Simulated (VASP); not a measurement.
Output of a VASP run:

File OUTCAR:
```
 ion  position               nearest neighbor table
   1  0.333  0.667  0.254-   3 2.68   3 2.68   3 2.68   2 3.47   2 3.47   2 3.47   2 3.53   2 3.53
                             2 3.53
   2  0.667  0.333  0.746-   3 2.68   3 2.68   3 2.68   1 3.47   1 3.47   1 3.47   1 3.53   1 3.53
                             1 3.53
   3  0.000  0.000  0.000-   1 2.68   2 2.68   2 2.68   1 2.68   2 2.68   1 2.68
  LATTYP: Found a hexagonal cell.
 ALAT       =     4.0299996733
 C/A-ratio  =     1.2952854648
 Subroutine PRICEL returns:
 Original cell was already a primitive cell.
 Subroutine GETGRP returns: Found 12 space group operations
The static configuration has the point symmetry D_3d.
The dynamic configuration has the point symmetry D_3d.
 Subroutine INISYM returns: Found 12 space group operations
 Subroutine IBZKPT returns following result:
 Found     32 irreducible k-points:

 Following reciprocal coordinates:
            Coordinates               Weight
  0.000000  0.000000  0.000000      1.000000
  0.142857  0.000000  0.000000      6.000000
  0.285714  0.000000  0.000000      6.000000
  0.428571  0.000000  0.000000      6.000000
  0.142857  0.142857  0.000000      6.000000
  0.285714  0.142857  0.000000     12.000000
  0.428571  0.142857  0.000000      6.000000
  0.285714  0.285714  0.000000      6.000000
  0.000000  0.000000  0.200000      2.000000
  0.142857  0.000000  0.200000      6.000000
  0.000000  0.142857  0.200000      6.000000
  0.285714  0.000000  0.200000      6.000000
  0.000000  0.285714  0.200000      6.000000
  0.428571  0.000000  0.200000      6.000000
  0.000000  0.428571  0.200000      6.000000
  0.142857  0.142857  0.200000     12.000000
  0.285714  0.142857  0.200000     12.000000
 -0.142857  0.428571  0.200000     12.000000
  0.428571  0.142857  0.200000     12.000000
  0.285714  0.285714  0.200000     12.000000
  0.000000  0.000000  0.400000      2.000000
  0.142857  0.000000  0.400000      6.000000
  0.000000  0.142857  0.400000      6.000000
  0.285714  0.000000  0.400000      6.000000
  0.000000  0.285714  0.400000      6.000000
  0.428571  0.000000  0.400000      6.000000
  0.000000  0.428571  0.400000      6.000000
  0.142857  0.142857  0.400000     12.000000
  0.285714  0.142857  0.400000     12.000000
 -0.142857  0.428571  0.400000     12.000000
  0.428571  0.142857  0.400000     12.000000
  0.285714  0.285714  0.400000     12.000000
   k-points           NKPTS =     32   k-points in BZ     NKDIM =     32   number of bands    NBANDS=     15
   number of dos      NEDOS =    301   number of ions     NIONS =      3
   total plane-waves  NPLWV =  17280
   dimension x,y,z NGX =    24 NGY =   24 NGZ =   30
   dimension x,y,z NGXF=    48 NGYF=   48 NGZF=   60
   ions per type =               2   1
   PREC   = accura    normal or accurate (medium, high low for compatibility)
   ISTART =      0    job   : 0-new  1-cont  2-samecut
   ICHARG =      2    charge: 1-file 2-atom 10-const
   ISPIN  =      1    spin polarized calculation?
   LNONCOLLINEAR =      F non collinear calculations
   LSORBIT =      F    spin-orbit coupling
   INIWAV =      1    electr: 0-lowe 1-rand  2-diag
   ENCUT  =  300.0 eV  22.05 Ry    4.70 a.u.   5.69  5.69  7.37*2*pi/ulx,y,z
   NELM   =    100;   NELMIN=  2; NELMDL= -5     # of ELM steps
   EDIFF  = 0.1E-05   stopping-criterion for ELM
   LREAL  =      F    real-space projection
   NLSPLINE    = F    spline interpolate recip. space projectors
   LMAXMIX     =    6 max onsite mixed and CHGCAR
   VOSKOWN=      0    Vosko Wilk Nusair interpolation
   EDIFFG = 0.1E-04   stopping-criterion for IOM
   NSW    =      0    number of steps for IOM
   NBLOCK =      1;   KBLOCK =      1    inner block; outer block
   IBRION =     -1    ionic relax: 0-MD 1-quasi-New 2-CG
   NFREE  =      0    steps in history (QN), initial steepest desc. (CG)
   ISIF   =      2    stress and relaxation
   ISYM   =      2    0-nonsym 1-usesym 2-fastsym
   TEIN   =    0.0    initial temperature
...
```

File OSZICAR:
```
       N       E                     dE             d eps       ncg     rms          rms(c)
DAV:   1     0.749726087469E+02    0.74973E+02   -0.67579E+03   992   0.778E+02
DAV:   2    -0.138181367761E+02   -0.88791E+02   -0.87160E+02  1283   0.174E+02
DAV:   3    -0.167994880385E+02   -0.29814E+01   -0.29673E+01  1100   0.348E+01
DAV:   4    -0.168442922946E+02   -0.44804E-01   -0.44696E-01  1452   0.453E+00
DAV:   5    -0.168446451799E+02   -0.35289E-03   -0.35288E-03  1086   0.295E-01    0.137E+01
DAV:   6    -0.165309434757E+02    0.31370E+00   -0.24760E+00  1016   0.146E+01    0.922E+00
DAV:   7    -0.164112441788E+02    0.11970E+00   -0.65231E-01   995   0.819E+00    0.387E+00
DAV:   8    -0.163750107017E+02    0.36233E-01   -0.82073E-02  1051   0.251E+00    0.991E-01
DAV:   9    -0.163731965068E+02    0.18142E-02   -0.92522E-03  1093   0.835E-01    0.483E-01
DAV:  10    -0.163731916180E+02    0.48889E-05   -0.13229E-03  1107   0.301E-01    0.952E-02
DAV:  11    -0.163731366789E+02    0.54939E-04   -0.21344E-04  1079   0.137E-01    0.269E-02
DAV:  12    -0.163731370642E+02   -0.38528E-06   -0.18953E-05  1079   0.295E-02    0.272E-02
DAV:  13    -0.163731367767E+02    0.28749E-06   -0.14143E-06   671   0.716E-03
   1 F= -.16373137E+02 E0= -.16367904E+02  d E =-.104647E-01
```

File OUTCAR:
```
------------------------ aborting loop because EDIFF is reached ----------------------------------------
  FORCE on cell =-STRESS in cart. coord.  units (eV):
  Direction    XX          YY          ZZ          XY          YZ          ZX
  --------------------------------------------------------------------------------------
  Total       -0.2669744     -0.2669743     -0.2286159      0.0000000     -0.0000000      0.0000000
  in kB       -5.8259802     -5.8259789     -4.9889120      0.0000000     -0.0000000      0.0000000
  external PRESSURE =      -5.5469570 kB  Pullay stress =       0.0000000 kB
  volume of cell :       73.42
      direct lattice vectors                 reciprocal lattice vectors
     2.015000000 -3.490082000  0.000000000     0.248138958 -0.143263110  0.000000000
     2.015000000  3.490082000  0.000000000     0.248138958  0.143263110  0.000000000
     0.000000000  0.000000000  5.220000000     0.000000000  0.000000000  0.191570881
  FREE ENERGIE OF THE ION-ELECTRON SYSTEM (eV)
  ---------------------------------------------------
  free  energy   TOTEN  =       -16.3731367767 eV

  energy  without entropy=      -16.3626720427  energy(sigma->0) =      -16.36790441
```
(Selected blocks of OUTCAR.)

**POSCAR**
```
PtTe2
1
    2.0150000000    -3.4900820000     0.0000000000
    2.0150000000     3.4900820000     0.0000000000
    0.0000000000     0.0000000000     5.2200000000
Te Pt
2 1
Direct
  0.3333330000   0.6666670000   0.2540000000
  0.6666670000   0.3333330000   0.7460000000
  0.0000000000   0.0000000000   0.0000000000
```

Question: Reconstruct the remaining input files.

Answer: This is not unique; one that fits is the input of the run itself, LDA (Ceperley-Alder, Perdew-Zunger), plane waves, VASP's LDA PAW potentials (set 64).

**KPOINTS**
```
Automatic mesh
0
gamma
 7 7 5
```

**INCAR**
```
ALGO=Normal
EDIFF=1E-6
ENCUT=300
ISIF=2
ISMEAR=0
LASPH=.TRUE.
LCHARG=.FALSE.
LMAXMIX=6
LREAL=.FALSE.
LWAVE=.FALSE.
NELM=100
PREC=Accurate
SIGMA=0.1
SYSTEM=PtTe2
```

POTCAR, in this order: Te Pt (LDA.64 set). Program: vasp_std.

At this cut-off the stress carries a Pulay error, which pulls relaxed volumes low.

The structure is a typed PtTe2 crystal (P-3m1). The cell was not relaxed at this level. The run is one of a series of settings (GGA removed, POTCAR Te Pt (LDA.64 set) against the base run), some of them coarse on purpose.
